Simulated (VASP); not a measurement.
The input files of a VASP run:

### KPOINTS
```
Automatic mesh
0
Gamma
10 10 10
0 0 0
```

File POSCAR:
```
HfN
1
    0.0000000000     2.3052000000     2.3052000000
    2.3052000000     0.0000000000     2.3052000000
    2.3052000000     2.3052000000     0.0000000000
Hf N
1 1
Direct
 -0.0151830644   0.0151830644   0.0368731563
  0.5000000000   0.5000000000   0.5000000000
```

INCAR:
```
SYSTEM = HfN
PREC = Accurate
ENCUT = 520
EDIFF = 1E-6
NELM = 100
ALGO = Normal
LREAL = .FALSE.
LASPH = .TRUE.
ISMEAR = 1
SIGMA = 0.1
GGA = PE
LMAXMIX = 6
LWAVE = .FALSE.
LCHARG = .FALSE.
ISIF = 2
IBRION = 2
NSW = 0
EDIFFG = -0.01
```

POTCAR, in this order: Hf_pv N (PBE.64 set). Program: vasp_std.

Output of the run:

File standard output:
```
 POSCAR found type information on POSCAR HfN
 POSCAR found :  2 types and       2 ions
 Reading from existing POTCAR
 Reading from existing POTCAR
 LDA part: xc-table for (Slater+PW92), standard interpolation
 POSCAR, INCAR and KPOINTS ok, starting setup
 WAVECAR not read
 entering main loop
       N       E                     dE             d eps       ncg     rms          rms(c)
DAV:   1     0.366235249903E+02    0.36624E+02   -0.82002E+03  6236   0.128E+03
DAV:   2    -0.224372140912E+02   -0.59061E+02   -0.55770E+02  8246   0.249E+02
DAV:   3    -0.246425348873E+02   -0.22053E+01   -0.21731E+01  8131   0.416E+01
DAV:   4    -0.246634074843E+02   -0.20873E-01   -0.20820E-01  7431   0.392E+00
DAV:   5    -0.246637814444E+02   -0.37396E-03   -0.37378E-03  8131   0.386E-01    0.445E+01
DAV:   6    -0.217430907579E+02    0.29207E+01   -0.16359E+01  7196   0.280E+01    0.378E+01
DAV:   7    -0.216566989795E+02    0.86392E-01   -0.74511E-01  7125   0.793E+00    0.251E+01
DAV:   8    -0.216417549067E+02    0.14944E-01   -0.16757E-01  7245   0.386E+00    0.631E+00
DAV:   9    -0.216294506064E+02    0.12304E-01   -0.64429E-02  7516   0.182E+00    0.147E+00
DAV:  10    -0.216290559311E+02    0.39468E-03   -0.25175E-03  7395   0.465E-01    0.264E-01
DAV:  11    -0.216290702791E+02   -0.14348E-04   -0.17156E-04  7851   0.123E-01    0.515E-02
DAV:  12    -0.216290667712E+02    0.35079E-05   -0.21153E-05  7472   0.397E-02    0.399E-02
DAV:  13    -0.216290662406E+02    0.53058E-06   -0.11532E-06  4212   0.114E-02
   1 F= -.21629066E+02 E0= -.21629140E+02  d E =0.222726E-03
```

OUTCAR:
```
------------------------ aborting loop because EDIFF is reached ----------------------------------------
  FORCE on cell =-STRESS in cart. coord.  units (eV):
  Direction    XX          YY          ZZ          XY          YZ          ZX
  --------------------------------------------------------------------------------------
  Total       -1.1906913     -1.6989834     -1.7813907     -0.0555191      0.0000000      0.0000000
  in kB      -77.8670906   -111.1076288   -116.4967845     -3.6307571      0.0000000      0.0000000
  external PRESSURE =    -101.8238346 kB  Pullay stress =       0.0000000 kB
  volume of cell :       24.50
      direct lattice vectors                 reciprocal lattice vectors
     0.000000000  2.305200000  2.305200000    -0.216900920  0.216900920  0.216900920
     2.305200000  0.000000000  2.305200000     0.216900920 -0.216900920  0.216900920
     2.305200000  2.305200000  0.000000000     0.216900920  0.216900920 -0.216900920
 POSITION                                       TOTAL-FORCE (eV/Angst)
 -----------------------------------------------------------------------------------
      0.12000      2.35520      2.30520        -1.089070     -0.452078      0.000000
      2.30520      2.30520      2.30520         1.089070      0.452078      0.000000
 -----------------------------------------------------------------------------------
    total drift:                               -0.000014     -0.000046      0.000000
  FREE ENERGIE OF THE ION-ELECTRON SYSTEM (eV)
  ---------------------------------------------------
  free  energy   TOTEN  =       -21.6290662406 eV

  energy  without entropy=      -21.6292889663  energy(sigma->0) =      -21.62914048
```
(Selected blocks of OUTCAR.)

### Question
The run ends quietly. Is anything wrong with it?

### Answer
The cause: NSW = 0, so the ions never move. The run ends without an error. Against the sound run, the energy per atom (σ→0) rises by 0.037 eV/atom; the pressure rises by 1.87 GPa; the largest force increases by 1.178 eV/Å. To mend it, set NSW = 40.

The mended run (PBE GGA, plane waves, VASP's PBE PAW potentials (set 64)) converges, and its OSZICAR ends with
```
   3 F= -.21703964E+02 E0= -.21703713E+02  d E =-.748976E-01
```

The compound is HfN in the rock salt structure. The cell was not relaxed at this level, atoms are displaced from their ideal sites. The electron count is odd and the run is not spin-polarised, which forces a metal.
